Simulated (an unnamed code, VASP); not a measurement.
K3Be5: VASP beside the unnamed code

The input INCAR:

```
ALGO = Normal
EDIFF = 1E-6
EDIFFG = -0.01
ENCUT = 600
GGA = PE
IBRION = 2
ISIF = 3
ISMEAR = 0
LASPH = True
LCHARG = False
LREAL = False
LWAVE = False
NELM = 60
NSW = 100
PREC = Accurate
SIGMA = 0.1
```

Contents of KPOINTS:

```
k-points
0
Gamma
  8 8 8
```

POSCAR

```
K3Be5
1.0
   -3.6222567268      3.6222567268      3.6222567268
    3.6222567268     -3.6222567268      3.6222567268
    3.6222567268      3.6222567268     -3.6222567268
K Be
3 5
Direct
    0.0000000000      0.5000000000      0.5000000000
    0.5000000000      0.5000000000      0.0000000000
    0.5000000000      0.0000000000      0.5000000000
    0.0000000000      0.0000000000      0.0000000000
    0.0000000000      0.0000000000      0.5000000000
    0.0000000000      0.5000000000      0.0000000000
    0.5000000000      0.0000000000      0.0000000000
    0.5000000000      0.5000000000      0.5000000000
```

Input for the unnamed code:

```yaml
crystal:
  lattice:
    - [-3.6222567268, 3.6222567268, 3.6222567268]
    - [3.6222567268, -3.6222567268, 3.6222567268]
    - [3.6222567268, 3.6222567268, -3.6222567268]
  atoms:
    - { symbol: K, position: [0.0, 0.5, 0.5] }
    - { symbol: K, position: [0.5, 0.5, 0.0] }
    - { symbol: K, position: [0.5, 0.0, 0.5] }
    - { symbol: Be, position: [0.0, 0.0, 0.0] }
    - { symbol: Be, position: [0.0, 0.0, 0.5] }
    - { symbol: Be, position: [0.0, 0.5, 0.0] }
    - { symbol: Be, position: [0.5, 0.0, 0.0] }
    - { symbol: Be, position: [0.5, 0.5, 0.5] }
basis:
  ecutwfc: 420
kpoints:
  mp_grid: { grid: [8, 8, 8] }
hamiltonian:
  xc: pbe
scf:
  occupations: { method: gaussian, width: 0.1 }
output:
  forces: true
  stress: true
  eigenvalues: true
relax:
  adjacent_minimum: "off"
  f_tol: 0.01
  max_steps: 80
  cell: { stress_tol: 0.05 }
```

Change from the starting cell: species swapped into the Fe5Co3 type (Im-3m, No. 229).

Alike in both runs: task relaxation of cell and atoms; functional PBE; k mesh 8 × 8 × 8; occupations gaussian, width 0.1 eV; no spin polarisation.

|  | VASP | unnamed code |
| --- | --- | --- |
| version | VASP 6.6.1 | unnamed code |
| potentials or method | VASP PAW PBE potentials, release 64 (K_sv, Be) | scalar-relativistic, plane waves, PAW |
| plane-wave cutoff (eV) | 600 | 420 |
| valence electrons in the cell | 37 | 37 |

```tsv
	VASP	unnamed code	unnamed code less VASP
gap on the k mesh at the Fermi level, each at its own relaxed structure (eV)	none	none	-
relaxed volume (Å³/atom)	24.41	24.35	-0.061
relaxed cell length with the largest relative difference (Å)	6.330	6.325	-0.0052
```

A gap of «none» marks a metal or a gap that the smearing closes.

Run times:

|  | VASP | unnamed code |
| --- | --- | --- |
| wall time | not given | 15 s |
| run on | 1 core | 1 thread |
| processor | Intel Xeon Platinum 8375C (Ice Lake) | AMD EPYC 9R14 (Zen 4) |
| launch command | `mpirun -np 1 vasp_std > vasp.out` | `dft run input.yaml --threads 1 --pin off --max-ram 2048MiB --backend cpu --events-out ev --progress --plain --runs-dir out` |

Each time is that of a single run on a shared host, so it is rough. The unnamed code's time covers its whole relaxation, of 4 steps. The unnamed code was a development build. These times show the scale of the cost.
